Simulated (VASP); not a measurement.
```xyz
2
Lattice="2.8398 0.0000 0.0000 0.0000 2.8398 0.0000 0.0000 0.0000 2.8398" Properties=species:S:1:pos:R:3 pbc="T T T"
Al     1.4199     1.4199     1.4199
Fe     0.0000     0.0000     0.0000
```

Computed with PBEsol GGA, VASP's PBE PAW potentials (set 64) (plane waves; VASP). Settings: 480 eV cut-off, 16×16×16 Γ-centred mesh, first-order Methfessel-Paxton smearing of 0.10 eV, potentials Al Fe.

Stress in GPa, positive for a compressed cell; the cube axes lie along x, y and z, and the ions stay on their sites.

```csv
strain,σxx,σyy,σzz
none,0.20,0.20,0.20
"εxx = +0.5 %, εyy = +0.5 %",-1.93,-1.93,-1.25
"εxx = -0.5 %, εyy = -0.5 %",2.47,2.47,1.75
"εxx = +1.0 %, εyy = +1.0 %",-3.96,-3.96,-2.62
"εxx = -1.0 %, εyy = -1.0 %",4.83,4.83,3.35
"εxx = +1.5 %, εyy = +1.5 %",-5.89,-5.89,-3.93
"εxx = -1.5 %, εyy = -1.5 %",7.31,7.31,5.02
"εxx = +2.0 %, εyy = +2.0 %",-7.73,-7.73,-5.18
"εxx = -2.0 %, εyy = -2.0 %",9.92,9.92,6.77
```

Task: Fit C11 and C12 to these rows, and predict the stress for εxx = -3.0 %, εyy = -3.0 %.

Result: Least squares on Δσ_i = −C11 ε_i − C12 (ε_j + ε_k) over all components shown gives C11 = 291 GPa and C12 = 149 GPa, and so σxx, σyy, σzz = 13.42, 13.42, 9.16 GPa. The run gave 15.53, 15.53, 10.54 GPa; the difference holds the non-linear terms and numerical noise.

Left out are shears, moved atoms, failed runs and, from the fit, strains over 2.5 %.

The compound is FeAl in the CsCl type structure. The run is not spin-polarised, so no magnetic state was tried. The electron count is odd and the run is not spin-polarised, which forces a metal.
